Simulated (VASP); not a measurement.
BAs (zinc blende) strained like a (110) film, in a bulk cell without vacuum: uniaxial in-plane strain along [001], the other in-plane axis held at its unstrained length, normal axis and ions relaxed with PBEsol. Gaps from PBEsol in VASP (PAW), over mesh and path in the film cell's folded zone.

| strain (%) | gap (eV) |
|---|---|
| -1 | 0.877 |
| +1 | 0.998 |

Take the line through the two rows and predict the gap at -2 %.

The slope is 0.060 eV per cent, which gives 0.938 + (0.060)(-2) = 0.82 eV. The run gave 0.70 eV, -0.12 eV from the line, so the dependence isn't linear over this range; another valley or band may have taken over.

Runs of the series that failed, ran out of time, didn't relax or are held back are left out.

The compound is BAs in the zinc blende structure.
